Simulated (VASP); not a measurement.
**ZnSnP$_{2}$ (relaxed from the chalcopyrite structure, space group I-42d): computed properties**

Calculation: PBEsol GGA, VASP's PBE PAW potentials (set 64) (plane waves; VASP).

```
Item                                                                                                               Result
---------------------------------------------  --------------------------------------------------------------------------
space group                                                                                                   I-42d (122)
cell                                           a = 5.621 Å, b = 5.621 Å, c = 11.281 Å, α = 90.00°, β = 90.00°, γ = 90.00°
volume per atom                                                                                             22.27 Å³/atom
band gap (over mesh and band path)                                                                                0.82 eV
smallest direct gap (over mesh and band path)                                                                     0.82 eV
band-edge character                                                                                        direct, Γ to Γ
density                                                                                                        4.59 g/cm³
```

```cif
data_P8Sn4Zn4
_chemical_formula_sum 'Zn4 Sn4 P8'
_space_group_name_H-M_alt 'I-42d'
_space_group_IT_number 122
_space_group_name_Hall 'I -4 2bw'
_cell_length_a 5.62064
_cell_length_b 5.62064
_cell_length_c 11.28095
_cell_angle_alpha 90.000
_cell_angle_beta 90.000
_cell_angle_gamma 90.000
loop_
_atom_site_label
_atom_site_type_symbol
_atom_site_symmetry_multiplicity
_atom_site_Wyckoff_symbol
_atom_site_fract_x
_atom_site_fract_y
_atom_site_fract_z
_atom_site_occupancy
Zn1 Zn 4 a 0.00000 0.00000 0.00000 1
Sn1 Sn 4 b 0.00000 0.00000 0.50000 1
P1 P 8 d 0.25000 0.27395 0.37500 1
```
(The calculation used a cell of 8 atoms; values per cell refer to that cell.)

Unless said otherwise, spin-orbit coupling is left out, though it shifts the bands of the heavy elements here.

The structure was generated: ZnSnP2 was put into the chalcopyrite type (I-42d), which need not be its known phase. It was relaxed first. Symmetry was kept, so distortions that lower it aren't found.
